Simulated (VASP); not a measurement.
```xyz
2
Lattice="1.7840 -3.0655 0.0000 1.7840 3.0655 0.0000 0.0000 0.0000 5.8312" Properties=species:S:1:pos:R:3 pbc="T T T"
Gd     1.7840     1.0218     1.4578
Gd     1.8745    -1.0218     4.3734
```

The base run (VASP): PBE GGA, plane waves, VASP's PBE PAW potentials (set 64). Run with 400 eV cut-off, 11×11×6 Γ-centred mesh, first-order Methfessel-Paxton smearing of 0.10 eV, potentials Gd_3.

The 4f electrons are frozen in the core of the lanthanide potential, so the 4f levels and their magnetism are missing. The runs are not spin-polarised, while real Gd is a ferromagnetic metal at low temperature.

One setting is varied; ΔE counts from the most expensive setting. The base run took about 50 core-seconds. Times come from single runs on busy shared machines, so they are rough: good to a factor of about 2.

Pressures at a finite cut-off, here 400 eV, hold a Pulay part, which wasn't tested here.

```csv
setting,cost over the base run,electronic steps,ΔE (meV/atom),pressure (GPa)
"KGAMMA = .TRUE., KSPACING = 0.6, KPOINTS file removed",about 1/8,12,46.7,1.55
"KGAMMA = .TRUE., KSPACING = 0.5, KPOINTS file removed",about 1/7,12,30.3,0.84
"KGAMMA = .TRUE., KSPACING = 0.25, KPOINTS file removed",within a factor of 2,12,-1.8,1.16
base run,reference,12,-1.4,1.11
"KGAMMA = .TRUE., KSPACING = 0.2, KPOINTS file removed",within a factor of 2,12,-1.4,1.11
"KGAMMA = .TRUE., KSPACING = 0.16, KPOINTS file removed",within a factor of 2,12,0.0,1.06
```

Left out are runs that failed, have no time on record or changed the cell.

The crystal is elemental Gd in the hcp structure. The cell was not relaxed at this level, it is distorted from the ideal structure.
